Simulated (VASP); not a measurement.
Output of a VASP run:

OSZICAR:
```
       N       E                     dE             d eps       ncg     rms          rms(c)
DAV:   1     0.225686572517E+02    0.22569E+02   -0.35430E+03  1592   0.760E+02
DAV:   2    -0.790876784927E+01   -0.30477E+02   -0.28972E+02  2048   0.105E+02
DAV:   3    -0.890765107489E+01   -0.99888E+00   -0.99888E+00  1896   0.259E+01
DAV:   4    -0.891181867688E+01   -0.41676E-02   -0.41676E-02  2360   0.189E+00
DAV:   5    -0.891182252532E+01   -0.38484E-05   -0.38484E-05  1952   0.514E-02    0.436E+00
DAV:   6    -0.854259891144E+01    0.36922E+00   -0.95922E-01  1624   0.484E+00    0.343E+00
DAV:   7    -0.850161362129E+01    0.40985E-01   -0.23738E-01  2008   0.259E+00    0.229E+00
DAV:   8    -0.850158976321E+01    0.23858E-04   -0.13588E-02  1752   0.985E-01    0.888E-01
DAV:   9    -0.850140257371E+01    0.18719E-03   -0.55302E-04  1872   0.191E-01    0.278E-01
DAV:  10    -0.850144140024E+01   -0.38827E-04   -0.15030E-04  2128   0.803E-02    0.136E-02
DAV:  11    -0.850143904425E+01    0.23560E-05   -0.20897E-05  1816   0.237E-02    0.105E-02
DAV:  12    -0.850143905043E+01   -0.61738E-08   -0.41406E-07  2104   0.555E-03
   1 F= -.85014391E+01 E0= -.85014391E+01  d E =-.543244E-12
```

OUTCAR:
```
------------------------ aborting loop because EDIFF is reached ----------------------------------------
  FORCE on cell =-STRESS in cart. coord.  units (eV):
  Direction    XX          YY          ZZ          XY          YZ          ZX
  --------------------------------------------------------------------------------------
  Total       -0.0065766     -0.0023557     -0.0023557      0.0000000      0.1809965      0.0000000
  in kB       -0.2957807     -0.1059455     -0.1059455      0.0000000      8.1402654      0.0000000
  external PRESSURE =      -0.1692239 kB  Pullay stress =       0.0000000 kB
  volume of cell :       35.62
      direct lattice vectors                 reciprocal lattice vectors
     0.000000000  2.592046145  2.592046145    -0.191451067  0.192897800  0.192897800
     2.611633395 -0.019587251  2.611633395     0.191451067 -0.190025873  0.190025873
     2.611633395  2.611633395 -0.019587251     0.191451067  0.190025873 -0.190025873
 POSITION                                       TOTAL-FORCE (eV/Angst)
 -----------------------------------------------------------------------------------
      0.00000      0.00000      0.00000         0.000000      0.000000     -0.000000
      2.61163      2.59205      2.59205         0.000000     -0.000000      0.000000
 -----------------------------------------------------------------------------------
    total drift:                                0.000000      0.000000      0.000000
  FREE ENERGIE OF THE ION-ELECTRON SYSTEM (eV)
  ---------------------------------------------------
  free  energy   TOTEN  =        -8.5014390504 eV

  energy  without entropy=       -8.5014390504  energy(sigma->0) =       -8.50143905
```
(Selected blocks of OUTCAR.)

### POSCAR
```
MgS
1
    0.0000000000     2.5920461448     2.5920461448
    2.6116333952    -0.0195872505     2.6116333952
    2.6116333952     2.6116333952    -0.0195872505
Mg S
1 1
Direct
  0.0000000000   0.0000000000   0.0000000000
  0.5000000000   0.5000000000   0.5000000000
```

Task: Write an INCAR and KPOINTS that could have produced this output.

Result: Several could match; the one computed here: the input of the run itself, PBE GGA, plane waves, VASP's PBE PAW potentials (set 64).

**KPOINTS**
```
K-points
0
gamma
 8 8 8
```

INCAR:
```
ALGO=Normal
EDIFF=1E-7
ENCUT=480
GGA=PE
ISIF=2
ISMEAR=0
LASPH=.True.
LCHARG=.False.
LREAL=.False.
LWAVE=.False.
NELM=100
PREC=Accurate
SIGMA=0.05
SYSTEM=MgS
```

POTCAR, in this order: Mg S (PBE.64 set). Program: vasp_std.

The compound is MgS in the rock salt structure. This cell was strained or had an atom moved on purpose.
